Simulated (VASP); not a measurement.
Level of theory: PBE GGA, VASP's PBE PAW potentials (set 64) (plane waves; VASP).

VASP input:

### INCAR
```
# general
SYSTEM   =  TiSe2
PREC     =  Accurate
ENCUT    =  480
LREAL    =  .FALSE.
LASPH    =  .TRUE.

# electronic loop
EDIFF    =  1E-7
NELM     =  100
ALGO     =  Normal
LMAXMIX  =  4

# smearing
ISMEAR   =  1
SIGMA    =  0.1

# functional
GGA      =  PE

# ions
ISIF     =  2

# output
LWAVE    =  .FALSE.
LCHARG   =  .FALSE.
```

KPOINTS:
```
kpoints
0
gamma
  10 10 4
0 0 0
```

**POSCAR**
```
TiSe2
1
    1.7701073043    -3.0659158563     0.0000000000
    1.7701073043     3.0659158563     0.0000000000
   -0.0000000000     0.0000000000     6.5590926746
Ti Se
1 2
Direct
  0.0000000000   0.0000000000   0.0000000000
  0.3333330000   0.6666670000   0.2361945478
  0.6666670000   0.3333330000   0.7638054522
```

POTCAR, in this order: Ti_sv Se (PBE.64 set). Program: vasp_std.

The resulting files:

**OSZICAR**
```
       N       E                     dE             d eps       ncg     rms          rms(c)
DAV:   1     0.195499795569E+03    0.19550E+03   -0.11061E+04  1600   0.136E+03
DAV:   2    -0.986447202427E+00   -0.19649E+03   -0.19429E+03  1776   0.351E+02
DAV:   3    -0.207911736164E+02   -0.19805E+02   -0.19320E+02  2624   0.102E+02
DAV:   4    -0.213501525897E+02   -0.55898E+00   -0.55875E+00  1936   0.175E+01
DAV:   5    -0.213798459934E+02   -0.29693E-01   -0.29692E-01  2592   0.325E+00    0.124E+01
DAV:   6    -0.199434502345E+02    0.14364E+01   -0.48237E+01  2192   0.492E+01    0.120E+01
DAV:   7    -0.185555433979E+02    0.13879E+01   -0.32086E+01  2200   0.367E+01    0.506E+00
DAV:   8    -0.182607802814E+02    0.29476E+00   -0.47168E+00  2032   0.158E+01    0.220E+00
DAV:   9    -0.182068160727E+02    0.53964E-01   -0.42182E-01  2016   0.482E+00    0.559E-01
DAV:  10    -0.182074331837E+02   -0.61711E-03   -0.34385E-02  2112   0.141E+00    0.225E-01
DAV:  11    -0.182080998327E+02   -0.66665E-03   -0.19269E-02  2184   0.905E-01    0.208E-01
DAV:  12    -0.182073294637E+02    0.77037E-03   -0.42826E-03  2192   0.441E-01    0.455E-02
DAV:  13    -0.182073290100E+02    0.45367E-06   -0.10709E-04  1912   0.676E-02    0.233E-02
DAV:  14    -0.182073233395E+02    0.56706E-05   -0.84293E-05  2360   0.537E-02    0.504E-03
DAV:  15    -0.182073248011E+02   -0.14617E-05   -0.33282E-06  1656   0.154E-02    0.244E-03
DAV:  16    -0.182073249416E+02   -0.14053E-06   -0.79657E-08  1448   0.231E-03    0.188E-03
DAV:  17    -0.182073249486E+02   -0.69372E-08   -0.16535E-07  1008   0.271E-03
   1 F= -.18207325E+02 E0= -.18207414E+02  d E =0.268478E-03
```

File OUTCAR:
```
------------------------ aborting loop because EDIFF is reached ----------------------------------------
  FORCE on cell =-STRESS in cart. coord.  units (eV):
  Direction    XX          YY          ZZ          XY          YZ          ZX
  --------------------------------------------------------------------------------------
  Total        0.0722252      0.0722252     -0.0113601      0.0000000      0.0000000      0.0000000
  in kB        1.6254207      1.6254208     -0.2556578      0.0000000      0.0000000      0.0000000
  external PRESSURE =       0.9983945 kB  Pullay stress =       0.0000000 kB
  volume of cell :       71.19
      direct lattice vectors                 reciprocal lattice vectors
     1.770107304 -3.065915856  0.000000000     0.282468751 -0.163083406  0.000000000
     1.770107304  3.065915856  0.000000000     0.282468751  0.163083406  0.000000000
     0.000000000  0.000000000  6.559092675     0.000000000  0.000000000  0.152460111
  FREE ENERGIE OF THE ION-ELECTRON SYSTEM (eV)
  ---------------------------------------------------
  free  energy   TOTEN  =       -18.2073249486 eV

  energy  without entropy=      -18.2075934265  energy(sigma->0) =      -18.20741444
```
(Selected blocks of OUTCAR.)

Without a dispersion term in the relaxation, distances and binding between the weakly bound layers, chains or molecules are unreliable, and so is what depends on them.

The compound is TiSe2 in the 1T layered structure. It was relaxed first, which changed the volume by +9 %.
